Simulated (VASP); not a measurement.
All values below come from MS2 meta-GGA, VASP's PBE PAW potentials (set 64) (plane waves; VASP).

A VASP calculation is set up with these files.

POSCAR:
```
CsPbCl3
1.0
  5.6100000000   0.0000000000   0.0000000000
  0.0000000000   5.6100000000   0.0000000000
  0.0000000000   0.0000000000   5.6100000000
Cs Pb Cl
1 1 3
Cart
  0.0000000000   0.0000000000   0.0000000000
  2.8050000000   2.8050000000   2.8050000000
  2.8050000000   0.0000000000   2.8050000000
  0.0000000000   2.8050000000   2.8050000000
  2.8050000000   2.8050000000   0.0000000000
```

**KPOINTS**
```
Automatic mesh
0
Gamma
 4 4 4
0 0 0
```

**INCAR**
```
SYSTEM = CsPbCl3
PREC = Accurate
ENCUT = 520
EDIFF = 1E-6
NELM = 100
ALGO = Normal
LREAL = .FALSE.
LASPH = .TRUE.
ISMEAR = 0
SIGMA = 0.05
METAGGA = MS2
LMIXTAU = .TRUE.
LMAXMIX = 4
LWAVE = .FALSE.
LCHARG = .FALSE.
IBRION = 2
ISIF = 3
NSW = 60
EDIFFG = -0.02
```

POTCAR, in this order: Cs_sv Pb_d Cl (PBE.64 set). Program: vasp_std.

The resulting files:

File OSZICAR:
```
       N       E                     dE             d eps       ncg     rms          rms(c)
DAV:   1     0.406568646655E+03    0.40657E+03   -0.18549E+04   520   0.146E+03
DAV:   2     0.196315523790E+02   -0.38694E+03   -0.37857E+03   652   0.344E+02
DAV:   3    -0.288990480630E+02   -0.48531E+02   -0.47077E+02   640   0.131E+02
DAV:   4    -0.308394721657E+02   -0.19404E+01   -0.19364E+01   680   0.310E+01
DAV:   5    -0.308879682843E+02   -0.48496E-01   -0.48470E-01   668   0.444E+00    0.732E+00
DAV:   6    -0.122666600280E+02    0.18621E+02   -0.35191E+01   598   0.840E+01    0.560E+00
DAV:   7    -0.778137328165E+01    0.44853E+01   -0.38039E+00   622   0.208E+01    0.318E+00
DAV:   8    -0.668821248375E+01    0.10932E+01   -0.17471E+00   520   0.127E+01    0.220E+00
DAV:   9    -0.734101592665E+01   -0.65280E+00   -0.14305E+00   520   0.135E+01    0.960E-01
DAV:  10    -0.723413308816E+01    0.10688E+00   -0.26281E-01   544   0.602E+00    0.478E-01
DAV:  11    -0.741427695762E+01   -0.18014E+00   -0.24107E-01   528   0.547E+00    0.215E-01
DAV:  12    -0.723175317479E+01    0.18252E+00   -0.28869E-01   520   0.529E+00    0.134E-01
DAV:  13    -0.724351304680E+01   -0.11760E-01   -0.54037E-03   728   0.842E-01    0.573E-02
DAV:  14    -0.725046395157E+01   -0.69509E-02   -0.24428E-03   548   0.507E-01    0.564E-02
DAV:  15    -0.725160158383E+01   -0.11376E-02   -0.90844E-04   548   0.293E-01    0.405E-02
DAV:  16    -0.725179622639E+01   -0.19464E-03   -0.48095E-04   652   0.286E-01    0.152E-02
DAV:  17    -0.725198743919E+01   -0.19121E-03   -0.20575E-04   538   0.150E-01    0.632E-03
DAV:  18    -0.725204048901E+01   -0.53050E-04   -0.41386E-05   666   0.752E-02    0.184E-03
DAV:  19    -0.725204958665E+01   -0.90976E-05   -0.33866E-06   622   0.223E-02    0.865E-04
DAV:  20    -0.725205001998E+01   -0.43333E-06   -0.84443E-07   410   0.116E-02
   1 F= -.72520500E+01 E0= -.72520500E+01  d E =-.725205E+01
       N       E                     dE             d eps       ncg     rms          rms(c)
DAV:   1    -0.744031920466E+01   -0.18827E+00   -0.76500E+00   686   0.330E+01    0.296E+00
DAV:   2    -0.727745353966E+01    0.16287E+00   -0.59406E-01   648   0.890E+00    0.944E-01
DAV:   3    -0.725446612147E+01    0.22987E-01   -0.12980E-01   632   0.394E+00    0.493E-01
DAV:   4    -0.725621654781E+01   -0.17504E-02   -0.49595E-02   584   0.250E+00    0.308E-01
DAV:   5    -0.726027561249E+01   -0.40591E-02   -0.36618E-02   520   0.185E+00    0.116E-01
DAV:   6    -0.726675700680E+01   -0.64814E-02   -0.14714E-02   520   0.131E+00    0.398E-02
DAV:   7    -0.726706136604E+01   -0.30436E-03   -0.45184E-04   540   0.198E-01    0.181E-02
DAV:   8    -0.726718062301E+01   -0.11926E-03   -0.12662E-04   550   0.105E-01    0.100E-02
DAV:   9    -0.726717049841E+01    0.10125E-04   -0.51571E-05   534   0.690E-02    0.540E-03
DAV:  10    -0.726720865219E+01   -0.38154E-04   -0.18362E-05   636   0.621E-02    0.205E-03
DAV:  11    -0.726721474438E+01   -0.60922E-05   -0.17937E-06   410   0.173E-02    0.105E-03
DAV:  12    -0.726721388924E+01    0.85514E-06   -0.16440E-06   400   0.165E-02
   2 F= -.72672139E+01 E0= -.72672139E+01  d E =-.151639E-01
       N       E                     dE             d eps       ncg     rms          rms(c)
DAV:   1    -0.727238006702E+01   -0.51653E-02   -0.19618E-01   676   0.510E+00    0.484E-01
DAV:   2    -0.726796481712E+01    0.44152E-02   -0.15228E-02   652   0.149E+00    0.152E-01
DAV:   3    -0.726723016216E+01    0.73465E-03   -0.32895E-03   636   0.632E-01    0.768E-02
DAV:   4    -0.726727339991E+01   -0.43238E-04   -0.15021E-03   592   0.439E-01    0.465E-02
DAV:   5    -0.726724477907E+01    0.28621E-04   -0.10679E-03   520   0.321E-01    0.175E-02
DAV:   6    -0.726755150978E+01   -0.30673E-03   -0.32617E-04   520   0.186E-01    0.616E-03
DAV:   7    -0.726754735409E+01    0.41557E-05   -0.10744E-05   608   0.283E-02    0.327E-03
DAV:   8    -0.726755185258E+01   -0.44985E-05   -0.36054E-06   544   0.175E-02    0.173E-03
DAV:   9    -0.726755104977E+01    0.80280E-06   -0.50455E-07   344   0.834E-03
   3 F= -.72675510E+01 E0= -.72675510E+01  d E =-.155010E-01
```

### OUTCAR
```
------------------------ aborting loop because EDIFF is reached ----------------------------------------
  FORCE on cell =-STRESS in cart. coord.  units (eV):
  Direction    XX          YY          ZZ          XY          YZ          ZX
  --------------------------------------------------------------------------------------
  Total        0.0081437      0.0081437      0.0081437      0.0000000     -0.0000000      0.0000000
  in kB        0.0715667      0.0715667      0.0715667      0.0000000     -0.0000000      0.0000000
  external PRESSURE =       0.0715667 kB  Pullay stress =       0.0000000 kB
  volume of cell :      182.31
      direct lattice vectors                 reciprocal lattice vectors
     5.670303537 -0.000000000 -0.000000000     0.176357402  0.000000000 -0.000000000
    -0.000000000  5.670303537 -0.000000000     0.000000000  0.176357402  0.000000000
     0.000000000 -0.000000000  5.670303537     0.000000000  0.000000000  0.176357402
 POSITION                                       TOTAL-FORCE (eV/Angst)
 -----------------------------------------------------------------------------------
      0.00000      0.00000      0.00000        -0.000000      0.000000      0.000000
      2.83515      2.83515      2.83515         0.000000     -0.000000      0.000000
      2.83515     -0.00000      2.83515        -0.000000      0.000000      0.000000
     -0.00000      2.83515      2.83515         0.000000      0.000000     -0.000000
      2.83515      2.83515     -0.00000        -0.000000      0.000000      0.000000
 -----------------------------------------------------------------------------------
    total drift:                                0.000000     -0.000000     -0.000000
  FREE ENERGIE OF THE ION-ELECTRON SYSTEM (eV)
  ---------------------------------------------------
  free  energy   TOTEN  =        -7.2675510498 eV

  energy  without entropy=       -7.2675510498  energy(sigma->0) =       -7.26755105

 reached required accuracy - stopping structural energy minimisation
```
(Selected blocks of OUTCAR.)

CONTCAR:
```
CsPbCl3
   1.00000000000000
     5.6703035372307156   -0.0000000000000000   -0.0000000000000000
    -0.0000000000000000    5.6703035372307156   -0.0000000000000000
     0.0000000000000000   -0.0000000000000000    5.6703035372307156
  Cs              Pb              Cl
     1     1     3
Direct
     0.0000000000000000    0.0000000000000000    0.0000000000000000
     0.5000000000000000    0.5000000000000000    0.5000000000000000
     0.5000000000000000    0.0000000000000000    0.5000000000000000
     0.0000000000000000    0.5000000000000000    0.5000000000000000
     0.5000000000000000    0.5000000000000000    0.0000000000000000
```

Energy and stress use the plane-wave basis of the starting cell.

The compound is CsPbCl3 in the cubic perovskite structure, the ideal cubic form; the compound distorts at low or room temperature. This run relaxes it. Symmetry was kept, so distortions that lower it aren't found. The start is an ideal cubic cell with a = 5.61 Å.
